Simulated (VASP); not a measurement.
A convergence study with VASP on Rb (bcc): a few settings are varied, all else stays as given below, so the limit is that of these other settings. The cell's lengths are 1 % over those of the tabulated start, so it is off equilibrium.

```
CELL_PARAMETERS angstrom
     -2.85325     2.85325     2.85325
      2.85325    -2.85325     2.85325
      2.85325     2.85325    -2.85325
ATOMIC_POSITIONS crystal
  Rb 0.00000 0.00000 0.00000
```

All values below come from PBE GGA, VASP's PBE PAW potentials (set 64) (plane waves; VASP). The last row used: ADDGRID = .TRUE., 500 eV cut-off, 10×10×10 Γ-centred mesh, first-order Methfessel-Paxton smearing of 0.10 eV, potentials Rb_sv.

| setting | E (eV/atom) | pressure (GPa) | plane waves |
|---|---|---|---|
| ADDGRID = unset, ENCUT = 200, PREC = Low | -0.9320 | -0.11 | 610 |
| ADDGRID = unset, ENCUT = 200, PREC = Normal | -0.9320 | -0.10 | 610 |
| ADDGRID = .TRUE., ENCUT = 200, PREC = Normal | -0.9320 | -0.10 | 610 |
| ADDGRID = .TRUE., ENCUT = 200, PREC = Accurate | -0.9319 | -0.10 | 610 |
| ADDGRID = unset, ENCUT = 300, PREC = Low | -0.9321 | -0.09 | 1121 |
| ADDGRID = unset, ENCUT = 300, PREC = Normal | -0.9321 | -0.09 | 1121 |
| ADDGRID = .TRUE., ENCUT = 300, PREC = Normal | -0.9321 | -0.09 | 1121 |
| ADDGRID = .TRUE., ENCUT = 300, PREC = Accurate | -0.9321 | -0.09 | 1121 |
| ADDGRID = unset, ENCUT = 400, PREC = Low | -0.9324 | -0.06 | 1721 |
| ADDGRID = unset, ENCUT = 400, PREC = Normal | -0.9323 | -0.05 | 1721 |
| ADDGRID = .TRUE., ENCUT = 400, PREC = Normal | -0.9323 | -0.05 | 1721 |
| ADDGRID = .TRUE., ENCUT = 400, PREC = Accurate | -0.9323 | -0.05 | 1721 |
| ADDGRID = unset, ENCUT = 500, PREC = Low | -0.9324 | -0.05 | 2388 |
| ADDGRID = unset, ENCUT = 500, PREC = Normal | -0.9323 | -0.05 | 2388 |
| ADDGRID = .TRUE., ENCUT = 500, PREC = Normal | -0.9323 | -0.05 | 2388 |
| ADDGRID = .TRUE., ENCUT = 500, PREC = Accurate | -0.9323 | -0.05 | 2388 |

Left out are rungs that failed or repeat a setting and relaxations that didn't move; long series are thinned to 24 rows.

The compound is Rb in the bcc structure. The cell was not relaxed at this level.
